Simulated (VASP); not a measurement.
Output of a VASP run:

### OUTCAR
```
 ion  position               nearest neighbor table
   1  0.501  0.002  0.002-  32 1.53  45 1.56  53 1.57  61 1.60
   2  0.749  0.250  0.000-  32 1.52  54 1.56  33 1.58  43 1.59
   3  0.749  0.001  0.250-  32 1.52  48 1.56  34 1.58  38 1.59
   4  0.001  0.000  1.000-  62 1.56  38 1.56  43 1.56  35 1.59
   5  0.253  0.251  0.002-  36 1.53  53 1.56  35 1.56  59 1.60
   6  0.500  0.499  0.000-  36 1.52  54 1.56  37 1.58  60 1.59
   7  0.750  0.750  0.998-  37 1.55  61 1.56  55 1.56  38 1.58
   8  0.253  0.003  0.250-  39 1.53  45 1.56  35 1.56  56 1.60
   9  0.750  0.500  0.242-  37 1.55  33 1.55  63 1.56  40 1.62
  10  0.500  0.001  0.499-  39 1.52  48 1.56  41 1.58  58 1.59
  11  0.750  0.243  0.499-  41 1.55  34 1.55  63 1.56  42 1.62
  12  0.750  0.999  0.750-  41 1.55  61 1.56  52 1.56  43 1.58
  13  0.000  0.500  0.998-  33 1.55  59 1.56  55 1.56  44 1.58
  14  0.250  0.751  1.000-  62 1.56  60 1.56  44 1.56  45 1.59
  15  1.000  0.249  0.249-  35 1.56  34 1.57  33 1.57  46 1.59
  16  0.251  0.499  0.250-  36 1.52  46 1.56  47 1.58  44 1.59
  17  0.499  0.750  0.249-  45 1.56  37 1.57  47 1.57  48 1.59
  18  0.000  0.999  0.499-  34 1.55  56 1.56  52 1.56  49 1.58
  19  0.251  0.250  0.499-  39 1.52  46 1.56  50 1.58  49 1.59
  20  0.493  0.500  0.499-  47 1.55  50 1.55  63 1.56  51 1.62
  21  0.750  0.750  0.499-  48 1.56  51 1.56  40 1.56  52 1.58
  22  0.250  0.000  0.750-  62 1.56  58 1.56  49 1.56  53 1.59
  23  0.499  0.249  0.750-  53 1.56  41 1.57  50 1.57  54 1.59
  24  0.750  0.500  0.749-  54 1.56  42 1.56  51 1.56  55 1.58
  25  0.000  0.750  0.249-  38 1.56  44 1.56  40 1.57  56 1.57
  26  1.000  0.500  0.499-  46 1.56  40 1.56  42 1.56  57 1.58
  27  0.249  0.750  0.499-  47 1.55  56 1.56  57 1.56  58 1.58
  28  0.000  0.250  0.750-  49 1.56  43 1.56  42 1.57  59 1.57
  29  0.249  0.500  0.750-  50 1.55  59 1.56  57 1.56  60 1.58
  30  0.500  0.750  0.750-  60 1.56  58 1.56  51 1.57  61 1.57
  31  1.000  0.750  0.749-  52 1.56  57 1.56  55 1.56  62 1.59
  32  0.638  0.116  0.116-   3 1.52   2 1.52   1 1.53
  33  0.878  0.376  0.123-  13 1.55   9 1.55  15 1.57   2 1.58
  34  0.878  0.124  0.376-  18 1.55  11 1.55  15 1.57   3 1.58
  35  0.127  0.127  0.126-  15 1.56   5 1.56   8 1.56   4 1.59
  36  0.366  0.388  0.115-   6 1.52  16 1.52   5 1.53
  37  0.626  0.628  0.123-   7 1.55   9 1.55  17 1.57   6 1.58
  38  0.877  0.875  0.124-  25 1.56   4 1.56   7 1.58   3 1.59
  39  0.366  0.116  0.387-  19 1.52  10 1.52   8 1.53
  40  0.876  0.626  0.376-  26 1.56  21 1.56  25 1.57   9 1.62
  41  0.626  0.124  0.627-  12 1.55  11 1.55  23 1.57  10 1.58
  42  0.876  0.376  0.626-  26 1.56  24 1.56  28 1.57  11 1.62
  43  0.877  0.125  0.874-  28 1.56   4 1.56  12 1.58   2 1.59
  44  0.125  0.627  0.124-  25 1.56  14 1.56  13 1.58  16 1.59
  45  0.377  0.877  0.126-  17 1.56   8 1.56   1 1.56  14 1.59
  46  0.126  0.376  0.376-  26 1.56  19 1.56  16 1.56  15 1.59
  47  0.374  0.628  0.376-  27 1.55  20 1.55  17 1.57  16 1.58
  48  0.626  0.876  0.376-  21 1.56   3 1.56  10 1.56  17 1.59
  49  0.125  0.125  0.627-  28 1.56  22 1.56  18 1.58  19 1.59
  50  0.373  0.376  0.628-  29 1.55  20 1.55  23 1.57  19 1.58
  51  0.626  0.626  0.626-  21 1.56  24 1.56  30 1.57  20 1.62
  52  0.876  0.875  0.625-  31 1.56  18 1.56  12 1.56  21 1.58
  53  0.377  0.127  0.876-  23 1.56   5 1.56   1 1.57  22 1.59
  54  0.626  0.376  0.876-  24 1.56   2 1.56   6 1.56  23 1.59
  55  0.876  0.626  0.875-  31 1.56  13 1.56   7 1.56  24 1.58
  56  0.125  0.875  0.376-  18 1.56  27 1.56  25 1.57   8 1.60
  57  0.125  0.626  0.625-  31 1.56  29 1.56  27 1.56  26 1.58
  58  0.375  0.875  0.627-  30 1.56  22 1.56  27 1.58  10 1.59
  59  0.125  0.377  0.874-  29 1.56  13 1.56  28 1.57   5 1.60
  60  0.375  0.627  0.874-  30 1.56  14 1.56  29 1.58   6 1.59
  61  0.627  0.874  0.874-   7 1.56  12 1.56  30 1.57   1 1.60
  62  0.126  0.876  0.876-  14 1.56  22 1.56   4 1.56  31 1.59
  63  0.637  0.387  0.387-   9 1.56  20 1.56  11 1.56
 Subroutine IBZKPT returns following result:
 Found      1 irreducible k-points:

 Following reciprocal coordinates:
            Coordinates               Weight
  0.000000  0.000000  0.000000      1.000000
 Subroutine IBZKPT_HF returns following result:
   k-points           NKPTS =      1   k-points in BZ     NKDIM =      1   number of bands    NBANDS=    158
   number of dos      NEDOS =    301   number of ions     NIONS =     63
   total plane-waves  NPLWV =  46656
   dimension x,y,z NGX =    36 NGY =   36 NGZ =   36
   dimension x,y,z NGXF=    72 NGYF=   72 NGZF=   72
   ions per type =              31  31   1
   PREC   = normal    normal or accurate (medium, high low for compatibility)
   ISTART =      1    job   : 0-new  1-cont  2-samecut
   ICHARG =      0    charge: 1-file 2-atom 10-const
...
```

**OSZICAR**
```
       N       E                     dE             d eps       ncg     rms          rms(c)
DAV:   1    -0.638975674879E+03   -0.63898E+03   -0.81321E+00   632   0.836E+00    0.283E+00
DAV:   2    -0.639048901897E+03   -0.73227E-01   -0.31026E-01   692   0.141E+00    0.177E+00
DAV:   3    -0.639036643234E+03    0.12259E-01   -0.80156E-02   736   0.835E-01    0.101E+00
DAV:   4    -0.639033833247E+03    0.28100E-02   -0.15539E-02   744   0.337E-01    0.624E-01
DAV:   5    -0.639031853906E+03    0.19793E-02   -0.16942E-03   714   0.110E-01    0.357E-01
DAV:   6    -0.639031187062E+03    0.66684E-03   -0.74584E-04   706   0.752E-02    0.189E-01
DAV:   7    -0.639030988823E+03    0.19824E-03   -0.15831E-04   708   0.393E-02    0.103E-01
DAV:   8    -0.639030925675E+03    0.63148E-04   -0.55935E-05   668   0.243E-02    0.560E-02
DAV:   9    -0.639030908864E+03    0.16812E-04   -0.20248E-05   488   0.133E-02    0.314E-02
DAV:  10    -0.639030904197E+03    0.46667E-05   -0.55238E-06   404   0.656E-03
   1 F= -.63903090E+03 E0= -.63903090E+03  d E =-.712229E-13  mag=     3.0000
```

**OUTCAR**
```
------------------------ aborting loop because EDIFF is reached ----------------------------------------
  volume of cell :      380.90
      direct lattice vectors                 reciprocal lattice vectors
     7.248884826  0.000000000  0.000000000     0.137952254  0.000000000  0.000000000
     0.000000000  7.248884826  0.000000000     0.000000000  0.137952254  0.000000000
     0.000000000  0.000000000  7.248884826     0.000000000  0.000000000  0.137952254
 POSITION                                       TOTAL-FORCE (eV/Angst)
 -----------------------------------------------------------------------------------
      3.62969      0.01774      0.01486        -0.137468     -0.234783     -0.232761
      5.43195      1.81241      0.00168         0.200623      0.143186     -0.218413
      5.43250      0.00473      1.80935         0.189795     -0.217394      0.147625
      0.00597      0.00026      7.24641        -0.001371     -0.051251     -0.067920
      1.83058      1.81717      0.01458        -0.240891     -0.129156     -0.233709
      3.62471      3.62005      0.00108         0.147579      0.195402     -0.213114
      5.43588      5.43778      7.23601         0.010176     -0.051711     -0.072615
      1.83074      0.01856      1.81372        -0.233500     -0.231293     -0.125518
      5.43544      3.62317      1.75644         0.163714      0.160763     -0.110049
      3.62504      0.00552      3.61675         0.139423     -0.225719      0.191041
      5.43616      1.75971      3.62054         0.155034     -0.097181      0.146171
      5.43593      7.23919      5.43504         0.015361     -0.072510     -0.054342
      0.00131      3.62320      7.23605        -0.042956      0.011214     -0.075432
      1.81254      5.44258      7.24600        -0.053340     -0.002847     -0.055530
      7.24881      1.80716      1.80395        -0.025575     -0.005928     -0.011674
      1.81746      3.62019      1.80902        -0.224576      0.188558      0.150931
      3.61970      5.43650      1.80399        -0.016023     -0.030306     -0.011411
      0.00157      7.23911      3.62002        -0.046417     -0.067415      0.013706
      1.81704      1.81267      3.61654        -0.217503      0.151963      0.196495
      3.57217      3.62383      3.62048        -0.110452      0.149645      0.154646
      5.43332      5.43498      3.61820         0.041194     -0.020060      0.024016
      1.81282      0.00069      5.43917        -0.056927     -0.058343     -0.002896
      3.61978      1.80732      5.43320        -0.019454     -0.009146     -0.029103
      5.43389      3.62118      5.43177         0.031741      0.038018     -0.026379
      0.00095      5.43773      1.80654        -0.029372     -0.040314      0.025756
      7.24729      3.62187      3.61784        -0.018563      0.023591      0.027214
      1.80290      5.43853      3.61984        -0.074935     -0.055260      0.015843
      0.00127      1.81016      5.43404        -0.036250      0.016951     -0.034962
      1.80236      3.62370      5.43449        -0.068947      0.015821     -0.048512
      3.62249      5.43790      5.43408         0.013320     -0.035312     -0.033888
      7.24752      5.43530      5.43181        -0.040583     -0.047210     -0.048046
      4.62205      0.84050      0.83780        -0.035867      0.012215     -0.003651
      6.36401      2.72624      0.89240        -0.052053     -0.016028      0.026722
      6.36438      0.89548      2.72317        -0.055622      0.030965     -0.016447
      0.91936      0.91750      0.91383         0.077802      0.028488      0.035544
      2.65323      2.81007      0.83719         0.002863     -0.045119      0.001805
      4.53869      4.55152      0.89224        -0.015645     -0.042726      0.026855
      6.36000      6.34106      0.90094        -0.103062      0.136973      0.056394
      2.65386      0.84208      2.80642        -0.002004     -0.013668     -0.050720
      6.35131      4.53909      2.72226        -0.038760     -0.028725     -0.053114
      4.53902      0.89570      4.54857        -0.015422      0.028174     -0.043774
      6.35184      2.72605      4.53569        -0.044852     -0.063058     -0.032276
      6.36009      0.90408      6.33790        -0.106309      0.061030      0.139170
      0.90474      4.54740      0.90091         0.131335     -0.092860      0.053648
      2.72965      6.35599      0.91424         0.032445      0.070925      0.024519
      0.91500      2.72749      2.72380         0.090895     -0.033896     -0.033041
      2.70779      4.55158      2.72304         0.039006     -0.034630     -0.015111
      4.53942      6.35160      2.72405        -0.026112      0.092364     -0.032315
      0.90470      0.90431      4.54390         0.135274      0.054497     -0.092585
      2.70746      2.72674      4.54870         0.046721     -0.020058     -0.052999
      4.53805      4.53933      4.53595        -0.055525     -0.040800     -0.035097
      6.34958      6.34362      4.53376        -0.004644      0.063635      0.004622
      2.72972      0.91716      6.35248         0.036044      0.035022      0.077220
      4.53967      2.72725      6.34811        -0.035184     -0.033308      0.093712
      6.34969      4.53683      6.34035        -0.004632      0.009531      0.065290
      0.90291      6.33971      2.72710         0.136491      0.129817     -0.051592
      0.90709      4.53739      4.53337         0.062443      0.006732      0.009448
      2.71659      6.34167      4.54410         0.059353      0.132180     -0.101134
      0.90259      2.73061      6.33542         0.139215     -0.046946      0.153111
      2.71630      4.54805      6.33755         0.061191     -0.108545      0.140760
      4.54293      6.33883      6.33597        -0.042892      0.148212      0.138030
      0.91435      6.35105      6.34752         0.040326      0.039607      0.046482
...
```
(Selected blocks of OUTCAR.)

File POSCAR:
```
B31CN31
1
    7.2488848260     0.0000000000     0.0000000000
    0.0000000000     7.2488848260     0.0000000000
    0.0000000000     0.0000000000     7.2488848260
B N C
31 31 1
Direct
  0.5007245240   0.0024469652   0.0020497858
  0.7493497382   0.2500261494   0.0002323784
  0.7494256850   0.0006524544   0.2496037675
  0.0008239297   0.0000358472   0.9996579729
  0.2525325977   0.2506830353   0.0020116306
  0.5000363478   0.4993934490   0.0001495378
  0.7498921328   0.7501535093   0.9982243379
  0.2525541876   0.0025607026   0.2502062773
  0.7498317446   0.4998243046   0.2423045461
  0.5000822976   0.0007615887   0.4989390272
  0.7499305758   0.2427557086   0.4994615450
  0.7498990483   0.9986629801   0.7497765225
  0.0001801506   0.4998282438   0.9982299480
  0.2500438452   0.7508159371   0.9996017628
  0.9999899057   0.2493011418   0.2488588553
  0.2507222615   0.4994131511   0.2495584823
  0.4993454109   0.7499776877   0.2488640042
  0.0002162430   0.9986508786   0.4993899681
  0.2506654287   0.2500614572   0.4989098942
  0.4927890640   0.4999149011   0.4994535477
  0.7495389266   0.7497670733   0.4991381599
  0.2500825223   0.0000951049   0.7503455893
  0.4993574706   0.2493242045   0.7495218448
  0.7496176097   0.4995497491   0.7493243602
  0.0001311084   0.7501474596   0.2492159975
  0.9997798798   0.4996450372   0.4990893167
  0.2487134740   0.7502580167   0.4993650085
  0.0001753786   0.2497151497   0.7496382462
  0.2486393358   0.4998979990   0.7497006272
  0.4997302184   0.7501700614   0.7496437344
  0.9998110393   0.7498119049   0.7493308692
  0.6376220141   0.1159491401   0.1155770671
  0.8779292235   0.3760912152   0.1231081853
  0.8779811134   0.1235330010   0.3756669198
  0.1268271774   0.1265709700   0.1260649245
  0.3660197065   0.3876549231   0.1154923806
  0.6261227586   0.6278927974   0.1230868284
  0.8773761718   0.8747641119   0.1242864255
  0.3661066139   0.1161667563   0.3871516994
  0.8761773737   0.6261779301   0.3755413690
  0.6261684269   0.1235634970   0.6274850375
  0.8762511817   0.3760648710   0.6257089322
  0.8773893940   0.1247202750   0.8743270975
  0.1248110051   0.6273245597   0.1242820060
  0.3765613722   0.8768231871   0.1261216247
  0.1262263432   0.3762634076   0.3757537570
  0.3735461165   0.6279002889   0.3756492253
  0.6262231915   0.8762177508   0.3757889751
  0.1248060392   0.1247521924   0.6268417226
  0.3734996745   0.3761601314   0.6275029222
  0.6260348549   0.6262103677   0.6257444063
  0.8759383989   0.8751172357   0.6254428748
  0.3765712804   0.1265242451   0.8763391951
  0.6262574705   0.3762297653   0.8757362036
  0.8759540537   0.6258658981   0.8746651770
  0.1245591050   0.8745772860   0.3762098578
  0.1251355471   0.6259436952   0.6253886740
  0.3747593333   0.8748481126   0.6268681731
  0.1245145594   0.3766936724   0.8739861383
  0.3747202117   0.6274138556   0.8742794683
  0.6267075571   0.8744557655   0.8740617886
  0.1261360433   0.8761417873   0.8756546712
  0.6372096052   0.3872004545   0.3867877272
```

### Question
Reconstruct the remaining input files.

### Answer
Several could match; the one computed here: the input of the run itself, HSE06 screened hybrid, plane waves, VASP's PBE PAW potentials (set 64).

INCAR:
```
# general
SYSTEM    =  B31CN31
PREC      =  Normal
ENCUT     =  400   # plane-wave cut-off (eV)
LREAL     =  Auto
LASPH     =  .True.   # aspherical one-centre terms
ISYM      =  0
NELECT    =  251.0

# electronic loop
EDIFF     =  1E-5
NELM      =  50   # most electronic steps
NELMIN    =  4
ALGO      =  Normal   # blocked Davidson

# smearing
ISMEAR    =  0   # Gaussian
SIGMA     =  0.05   # width (eV)

# functional
GGA       =  PE
LHFCALC   =  .True.
AEXX      =  0.25
HFSCREEN  =  0.2   # 1/Angstrom
PRECFOCK  =  Fast

# spin
ISPIN     =  2   # spin-polarised
MAGMOM    =  63*0.0476
NUPDOWN   =  3

# ions
ISIF      =  0

# output
LWAVE     =  .False.
LCHARG    =  .False.
LORBIT    =  10
```

**KPOINTS**
```
Regular mesh
0
gamma
 1 1 1
0 0 0
```

POTCAR, in this order: B N C (PBE.64 set). Program: vasp_gam. Read from the step before: WAVECAR.

The cell is charged, with a uniform compensating background. The supercell is sampled at Γ alone, which is coarse: total energies, pressure and levels can be off, energies of defects by several tenths of an eV.

The cell is a supercell with a defect, built from BN (zinc blende): C_N-vac_B, charge +1. The cell's shape comes from a PBE relaxation.
